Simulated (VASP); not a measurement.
# Mg3MoS2 (an interface model) in VASP: a series of runs

Runs on Mg3MoS2 (an interface model). Level: PBEsol. Tasks: single point, relaxation of the atoms.

Program: VASP 6.6.1. These are calculated values, not measurements. Logs are shortened: lines on timing, memory, paths and dates and some standing lists are left out, and cuts for length are marked.

### 1 Starting point

The cell holds a interface, 6 atoms: a = 3.141 Å, b = 3.141 Å, c = 25.473 Å, α = 90.00°, β = 90.00°, γ = 120.00°.

The cell was built by a generator and needn't be a form met in nature.

### 2 Single point, PBEsol

INCAR reads:

```
SYSTEM = Mg3MoS2
  PREC = Accurate
  ENCUT = 520
  EDIFF = 1E-7
  ISMEAR = 1
  SIGMA = 0.1
  LREAL = .False.
  LASPH = .True.
  NELM = 100
  ALGO = Normal
  ISIF = 2
  LWAVE = .False.
  LCHARG = .False.
  LDIPOL = .True.
  IDIPOL = 3
  DIPOL = 0.5 0.5 0.506
  GGA = PS
  NBANDS = 25
```

KPOINTS reads:

```
Automatic mesh
0
Gamma
  12 12 1
  0 0 0
```

POSCAR reads:

```
Mg3MoS2
1.0
    3.1405518056      0.0000000000      0.0000000000
   -1.5702759028      2.7197976456      0.0000000000
    0.0000000000      0.0000000000     25.4727677506
Mg S Mo
3 2 1
Direct
    0.6666666667      0.3333333333      0.2748032750
    0.3333333333      0.6666666667      0.3747022182
    0.6666666667      0.3333333333      0.4733975982
    0.6666666667      0.3333333333      0.5756611436
    0.6666666667      0.3333333333      0.6989971760
    0.0000000000      1.0000000000      0.6377670057
```

Potentials or basis: VASP PAW PBE potentials, release 64 (Mg, S, Mo_sv).

On the command line:

```
$ cat potpaw_PBE.64/Mg/POTCAR potpaw_PBE.64/S/POTCAR potpaw_PBE.64/Mo_sv/POTCAR > POTCAR
$ mpirun -np 1 vasp_std > vasp.out
```

OUTCAR:

```text
SYSTEM = Mg3MoS2
   PREC = Accurate
   ENCUT = 520
   EDIFF = 1E-7
   ISMEAR = 1
   LREAL = .False.
   LASPH = .True.
   NELM = 100
   ISIF = 2
   GGA = PS

 ion  position               nearest neighbor table
   1  0.667  0.333  0.275-   2 3.12   2 3.12   2 3.12
   2  0.333  0.667  0.375-   3 3.10   3 3.10   3 3.10   1 3.12   1 3.12   1 3.12
   3  0.667  0.333  0.473-   4 2.60   2 3.10   2 3.10   2 3.10
   4  0.667  0.333  0.576-   6 2.41   6 2.41   6 2.41   3 2.60
   5  0.667  0.333  0.699-   6 2.39   6 2.39   6 2.39
   6  0.000  0.000  0.638-   5 2.39   5 2.39   5 2.39   4 2.41   4 2.41   4 2.41

  LATTYP: Found a hexagonal cell.
 ALAT       =     3.1405518056
 C/A-ratio  =     8.1109210506

  Lattice vectors:

 A1 = (   3.1405518056,   0.0000000000,   0.0000000000)
 A2 = (  -1.5702759028,   2.7197976456,   0.0000000000)
 A3 = (   0.0000000000,   0.0000000000,  25.4727677506)

Analysis of symmetry for initial positions (statically):
=====================================================================
 Subroutine PRICEL returns:
 Original cell was already a primitive cell.

 Routine SETGRP: Setting up the symmetry group for a
 hexagonal supercell.

 Subroutine GETGRP returns: Found  6 space group operations
 (whereof  6 operations were pure point group operations)
 out of a pool of 24 trial point group operations.

The static configuration has the point symmetry C_3v.

Analysis of symmetry for dynamics (positions and initial velocities):
=====================================================================
 Subroutine PRICEL returns:
 Original cell was already a primitive cell.

 Routine SETGRP: Setting up the symmetry group for a
 hexagonal supercell.

 Subroutine GETGRP returns: Found  6 space group operations
 (whereof  6 operations were pure point group operations)
 out of a pool of 24 trial point group operations.

The dynamic configuration has the point symmetry C_3v.

 Subroutine INISYM returns: Found  6 space group operations
 (whereof  6 operations are pure point group operations),
 and found     1 'primitive' translations

----------------------------------------------------------------------------------------

                                     Primitive cell

  volume of cell :     217.5799

  direct lattice vectors                    reciprocal lattice vectors
     3.140551806  0.000000000  0.000000000     0.318415381  0.183837206  0.000000000
    -1.570275903  2.719797646  0.000000000     0.000000000  0.367674412  0.000000000
     0.000000000  0.000000000 25.472767751     0.000000000  0.000000000  0.039257611

  length of vectors
     3.140551806  3.140551806 25.472767751     0.367674412  0.367674412  0.039257611

  position of ions in fractional coordinates (direct lattice)
     0.666666667  0.333333333  0.274803275
     0.333333333  0.666666667  0.374702218
     0.666666667  0.333333333  0.473397598
     0.666666667  0.333333333  0.575661144
     0.666666667  0.333333333  0.698997176
     0.000000000  0.000000000  0.637767006

  ion indices of the primitive-cell ions
   primitive index   ion index
                 1           1
                 2           2
                 3           3
                 4           4
                 5           5
                 6           6

----------------------------------------------------------------------------------------

 KPOINTS: Automatic mesh

Automatic generation of k-mesh.
 Grid dimensions read from file:
 generate k-points for:   12   12    1

 Generating k-lattice:

  Cartesian coordinates                     Fractional coordinates (reciprocal lattice)
     0.026534615  0.015319767  0.000000000     0.083333333  0.000000000  0.000000000
     0.000000000  0.030639534  0.000000000     0.000000000  0.083333333  0.000000000
     0.000000000  0.000000000  0.039257611     0.000000000  0.000000000  1.000000000

  Length of vectors
     0.030639534  0.030639534  0.039257611

  Shift w.r.t. Gamma in fractional coordinates (k-lattice)
     0.000000000  0.000000000  0.000000000

 Subroutine IBZKPT returns following result:
 ===========================================

 Found     19 irreducible k-points:

 Following reciprocal coordinates:
            Coordinates               Weight
  0.000000  0.000000  0.000000      1.000000
  0.083333 -0.000000  0.000000      6.000000
  0.166667  0.000000  0.000000      6.000000
  0.250000  0.000000  0.000000      6.000000
  0.333333  0.000000  0.000000      6.000000
  0.416667  0.000000  0.000000      6.000000
[... 11 lines left out ...]
  0.333333  0.250000  0.000000     12.000000
  0.333333  0.333333  0.000000      2.000000
   k-points           NKPTS =     19   k-points in BZ     NKDIM =     19   number of bands    NBANDS=     25
   number of dos      NEDOS =    301   number of ions     NIONS =      6
   total plane-waves  NPLWV = 110592
   dimension x,y,z NGX =    24 NGY =   24 NGZ =  192
   dimension x,y,z NGXF=    48 NGYF=   48 NGZF=  384
   ions per type =               3   2   1
   NGX,Y,Z   is equivalent  to a cutoff of  12.70, 12.70, 12.53 a.u.
   NGXF,Y,Z  is equivalent  to a cutoff of  25.41, 25.41, 25.06 a.u.
 SYSTEM =  Mg3MoS2
   PREC   = accura    normal or accurate (medium, high low for compatibility)
   ISTART =      0    job   : 0-new  1-cont  2-samecut
   ICHARG =      2    charge: 1-file 2-atom 10-const
   ISPIN  =      1    spin polarized calculation?
   LNONCOLLINEAR =      F non collinear calculations
   LSORBIT =      F    spin-orbit coupling
   LASPH  =      T    aspherical Exc in radial PAW
   ENCUT  =  520.0 eV  38.22 Ry    6.18 a.u.   5.84  5.84 47.36*2*pi/ulx,y,z
   NELM   =    100;   NELMIN=  2; NELMDL= -5     # of ELM steps
   EDIFF  = 0.1E-06   stopping-criterion for ELM
   LREAL  =      F    real-space projection
   EDIFFG = 0.1E-05   stopping-criterion for IOM
   NSW    =      0    number of steps for IOM
   IBRION =     -1    ionic relax: 0-MD 1-quasi-New 2-CG
   NFREE  =      0    steps in history (QN), initial steepest desc. (CG)
   ISIF   =      2    stress and relaxation
   ISYM   =      2    0-nonsym 1-usesym 2-fastsym
   POTIM  = 0.5000    time-step for ionic-motion
   TEBEG  =    0.0;   TEEND  =   0.0 temperature during run
   PSTRESS=    0.0 pullay stress
   NELECT =      32.0000    total number of electrons
   NUPDOWN=      -1.0000    fix difference up-down
   EMIN   =  10.00;   EMAX   =-10.00  energy-range for DOS
   EFERMI =   0.00;   METHOD = LEGACY
   ISMEAR =     1;   SIGMA  =   0.10  broadening in eV -4-tet -1-fermi 0-gaus
   EFERMI_NEDOS =   21; number of points for ismear=-14 and -15
   IALGO  =     38    algorithm
   IMIX   =      4    mixing-type and parameters
     AMIX     =   0.40;   BMIX     =  1.00
     AMIX_MAG =   1.60;   BMIX_MAG =  1.00
  volume/ion in A,a.u.               =      36.26       244.72
  Fermi-wavevector in a.u.,A,eV,Ry     =   0.864142  1.632992 10.160040  0.746742
  Thomas-Fermi vector in A             =   1.982196
   LORBIT       =      0    0 simple, 1 ext, 2 COOP (PROOUT), +10 PAW based schemes
   GGA     = PS    functional components
   LHFCALC =     F    Hartree Fock is set to
   AEXX    =    0.0000 exact exchange contribution
   IVDW    =     0    specifies the selected vdW correction
   LEPSILON=     F    determine dielectric tensor
   LRPA    =     F    only Hartree local field effects (RPA)
 non-spin polarized calculation
 Methfessel and Paxton  Order N= 1 SIGMA  =   0.10
  energy-cutoff  :      520.00
  volume of cell :      217.58
 maximum number of plane-waves:      5890
 NGX is ok and might be reduce to    24
   NGX = 11   NGY = 11   NGZ = 95

 dipolmoment           0.000000      0.000000     -0.001825 electrons x Angstroem

 number of electron      32.0000002 magnetization

 dipolmoment           0.000000      0.000000      0.041423 electrons x Angstroem

 Free energy of the ion-electron system (eV)
  ---------------------------------------------------
  ext. energy  EPLUGINS =         0.00000000
  ---------------------------------------------------
  free energy    TOTEN  =       -28.15809701 eV

  energy without entropy =      -28.15360252  energy(sigma->0) =      -28.15659884

 E-fermi :   1.1555     XC(G=0):  -5.7677

 val. band max:        1.1470976899   @ k =   0.1667   0.0000   0.0000
 cond. band min:       1.1765767236   @ k =   0.3333   0.1667   0.0000
 fundamental gap:      0.0294790337
 Fermi energy:         1.1555193969

 k-point     1 :       0.0000    0.0000    0.0000
  band No.  band energies     occupation
      1     -61.1054      2.00000
      2     -35.3257      2.00000
      3     -35.0540      2.00000
      4     -35.0540      2.00000
      5     -14.8441      2.00000
      6     -13.5098      2.00000
[... 17 lines left out ...]
     24       5.2443      0.00000
     25       5.9494      0.00000

 k-point     2 :       0.0833   -0.0000    0.0000
  band No.  band energies     occupation
      1     -61.1024      2.00000
      2     -35.3198      2.00000
      3     -35.0838      2.00000
      4     -35.0607      2.00000
      5     -14.7369      2.00000
      6     -13.4594      2.00000
[... 17 lines left out ...]
     24       5.4297      0.00000
     25       6.4112      0.00000

 k-point     3 :       0.1667    0.0000    0.0000
  band No.  band energies     occupation
      1     -61.0941      2.00000
      2     -35.3037      2.00000
      3     -35.1647      2.00000
      4     -35.0791      2.00000
      5     -14.4320      2.00000
      6     -13.3152      2.00000
[... 17 lines left out ...]
     24       5.8431      0.00000
     25       6.9613      0.00000

 k-point     4 :       0.2500    0.0000    0.0000
  band No.  band energies     occupation
      1     -61.0827      2.00000
      2     -35.2817      2.00000
      3     -35.2735      2.00000
      4     -35.1041      2.00000
      5     -13.9810      2.00000
      6     -13.0994      2.00000
[... 17 lines left out ...]
     24       6.2311      0.00000
     25       6.4533      0.00000

 k-point     5 :       0.3333    0.0000    0.0000
  band No.  band energies     occupation
      1     -61.0714      2.00000
      2     -35.3806      2.00000
      3     -35.2595      2.00000
      4     -35.1290      2.00000
      5     -13.4794      2.00000
      6     -12.8505      2.00000
[... 17 lines left out ...]
     24       5.8511      0.00000
     25       6.2069      0.00000

 k-point     6 :       0.4167    0.0000    0.0000
  band No.  band energies     occupation
      1     -61.0630      2.00000
      2     -35.4579      2.00000
      3     -35.2432      2.00000
      4     -35.1471      2.00000
      5     -13.0778      2.00000
      6     -12.6256      2.00000
[... 17 lines left out ...]
     24       4.8266      0.00000
     25       5.9762      0.00000
[... 253 lines left out ...]
 k-point    16 :       0.4167    0.1667    0.0000
  band No.  band energies     occupation
      1     -61.0573      2.00000
      2     -35.4507      2.00000
      3     -35.2321      2.00000
      4     -35.2217      2.00000
      5     -12.8141      2.00000
      6     -12.4203      2.00000
[... 17 lines left out ...]
     24       4.9905      0.00000
     25       5.2493      0.00000

 k-point    17 :       0.2500    0.2500    0.0000
  band No.  band energies     occupation
      1     -61.0600      2.00000
      2     -35.4066      2.00000
      3     -35.2373      2.00000
      4     -35.2364      2.00000
      5     -12.9461      2.00000
      6     -12.5170      2.00000
[... 17 lines left out ...]
     24       4.3629      0.00000
     25       5.2088      0.00000

 k-point    18 :       0.3333    0.2500    0.0000
  band No.  band energies     occupation
      1     -61.0558      2.00000
      2     -35.4118      2.00000
      3     -35.2796      2.00000
      4     -35.2292      2.00000
      5     -12.7481      2.00000
      6     -12.3579      2.00000
[... 17 lines left out ...]
     24       4.3911      0.00000
     25       4.9194      0.00000

 k-point    19 :       0.3333    0.3333    0.0000
  band No.  band energies     occupation
      1     -61.0542      2.00000
      2     -35.3792      2.00000
      3     -35.3304      2.00000
      4     -35.2262      2.00000
      5     -12.6785      2.00000
      6     -12.2924      2.00000
[... 17 lines left out ...]
     24       4.4446      0.00000
     25       5.0154      0.00000

------------------------ aborting loop because EDIFF is reached ----------------------------------------

 vacuum level on the upper side and lower side of the slab       (xc-potential included)         0.309        -0.587

  FORCE on cell =-STRESS in cart. coord.  units (eV):
  Direction    XX          YY          ZZ          XY          YZ          ZX
  --------------------------------------------------------------------------------------
  -------------------------------------------------------------------------------------
  Total        0.5992345      0.5992345     -0.0120781      0.0000000     -0.0000000      0.0000000
  in kB        4.4125406      4.4125406     -0.0889389      0.0000000     -0.0000000      0.0000000
  external PRESSURE =       2.9120474 kB  Pullay stress =       0.0000000 kB

 VOLUME and BASIS-vectors are now :
 -----------------------------------------------------------------------------
  energy-cutoff  :      520.00
  volume of cell :      217.58
      direct lattice vectors                 reciprocal lattice vectors
     3.140551806  0.000000000  0.000000000     0.318415381  0.183837206  0.000000000
    -1.570275903  2.719797646  0.000000000     0.000000000  0.367674412  0.000000000
     0.000000000  0.000000000 25.472767751     0.000000000  0.000000000  0.039257611

 POSITION                                       TOTAL-FORCE (eV/Angst)
 -----------------------------------------------------------------------------------
      1.57028      0.90660      7.00000        -0.000000      0.000000     -0.001469
     -0.00000      1.81320      9.54470         0.000000      0.000000      0.001535
      1.57028      0.90660     12.05875         0.000000      0.000000     -0.004506
      1.57028      0.90660     14.66368         0.000000     -0.000000      0.000486
      1.57028      0.90660     17.80539         0.000000      0.000000     -0.003398
      0.00000      0.00000     16.24569        -0.000000      0.000000      0.007352
 -----------------------------------------------------------------------------------
    total drift:                               -0.000000      0.000000      0.000025

  FREE ENERGIE OF THE ION-ELECTRON SYSTEM (eV)
  ---------------------------------------------------
  free  energy   TOTEN  =       -28.1580970064 eV

  energy  without entropy=      -28.1536025206  energy(sigma->0) =      -28.15659884

 vacuum level on the upper side and lower side of the slab         5.466         4.548
```

It took 3.2 min on 1 thread of AMD EPYC 9R45 (Zen 5), shared host; peak memory 0.35 GiB.

Results:

* Free energy: -28.1581 eV
* Largest force: 0.007 eV/Å
* Band gap on the k mesh: none (metal or under the smearing width)

Forces on the atoms (eV/Å):
```
Mg   0.000  0.000 -0.001
Mg   0.000  0.000  0.002
Mg   0.000  0.000 -0.005
S    0.000  0.000  0.000
S    0.000  0.000 -0.003
Mo   0.000  0.000  0.007
```

Levels at points of the mesh, in eV from the Fermi level:
```csv
k point,band 13,band 14,band 15,band 16,band 17,band 18,band 19,band 20
"(0.00, 0.00, 0.00)",-3.07,-3.07,-2.57,-1.83,0.16,1.08,1.08,1.49
"(0.50, 0.00, 0.00)",-2.44,-1.80,-1.64,-0.80,0.08,0.81,1.04,1.51
```

Caveat: the PAW data sets were made with another functional, which shifts forces and pressure a little.

### 3 Relaxation of the atoms, PBEsol

INCAR reads:

```
SYSTEM = Mg3MoS2
PREC = Accurate
ENCUT = 520
EDIFF = 1E-7
ISMEAR = 1
SIGMA = 0.1
LREAL = .False.
LASPH = .True.
NELM = 100
ALGO = Fast
ISIF = 2
LWAVE = .False.
LCHARG = .False.
LDIPOL = .True.
IDIPOL = 3
DIPOL = 0.5 0.5 0.506
GGA = PS
IBRION = 2
NSW = 80
EDIFFG = -0.02
```

KPOINTS reads:

```
regular mesh
0
Gamma
  12 12 1
  0 0 0
```

POSCAR reads:

```
Mg3MoS2
1.0
    3.1405518056      0.0000000000      0.0000000000
   -1.5702759028      2.7197976456      0.0000000000
    0.0000000000      0.0000000000     25.4727677506
Mg S Mo
3 2 1
Selective dynamics
Direct
    0.6666666667      0.3333333333      0.2748032750  F F F
    0.3333333333      0.6666666667      0.3753586127  T T T
    0.6666666667      0.3333333333      0.4744050959  T T T
    0.6666666667      0.3333333333      0.5759141741  T T T
    0.6666666667      0.3333333333      0.6993199155  T T T
    0.0000000000      1.0000000000      0.6381212022  T T T
```

Potentials or basis: VASP PAW PBE potentials, release 64 (Mg, S, Mo_sv).

On the command line:

```
$ cat potpaw_PBE.64/Mg/POTCAR potpaw_PBE.64/S/POTCAR potpaw_PBE.64/Mo_sv/POTCAR > POTCAR
$ mpirun -np 1 vasp_std > vasp.out
```

Wall time 6.8 min (1 thread of AMD EPYC 9R45 (Zen 5), shared host); peak memory 0.36 GiB.

It converged, with:

| Property | Result |
| --- | --- |
| Free energy | -28.1580 eV |
| Energy gained by relaxing | 0.1 meV/atom |
| Ionic steps | 7 |
| Band gap on the k mesh | none (metal or under the smearing width) |

The path:
```
step  energy change (eV)  largest force (eV/Å)  pressure (GPa)
   1              0.0000                0.0653            0.27
   2             -0.0002                0.0485            0.30
   3             -0.0002                0.0586            0.30
   4             -0.0004                0.0264            0.32
   5             -0.0004                0.0458            0.33
   6             -0.0006                0.0203            0.30
   7             -0.0006                0.0188            0.28
```

Final structure:
```xyz
6
Lattice="3.1406 0.0000 0.0000 -1.5703 2.7198 0.0000 0.0000 0.0000 25.4728" Properties=species:S:1:pos:R:3 pbc="T T T"
Mg    1.5703    0.9066    7.0000
Mg    0.0000    1.8132    9.5573
Mg    1.5703    0.9066   12.0698
S     1.5703    0.9066   14.6755
S     1.5703    0.9066   17.8173
Mo    0.0000    0.0000   16.2576
```

Levels at points of the mesh, in eV from the Fermi level:
| k point | band 14 | band 15 | band 16 | band 17 | band 18 | band 19 |
| --- | --- | --- | --- | --- | --- | --- |
| (0.00, 0.00, 0.00) | -3.07 | -2.58 | -1.83 | 0.15 | 1.08 | 1.08 |
| (0.50, 0.00, 0.00) | -1.80 | -1.64 | -0.79 | 0.08 | 0.82 | 1.04 |

Caveat: the PAW data sets were made with another functional, which shifts forces and pressure a little.
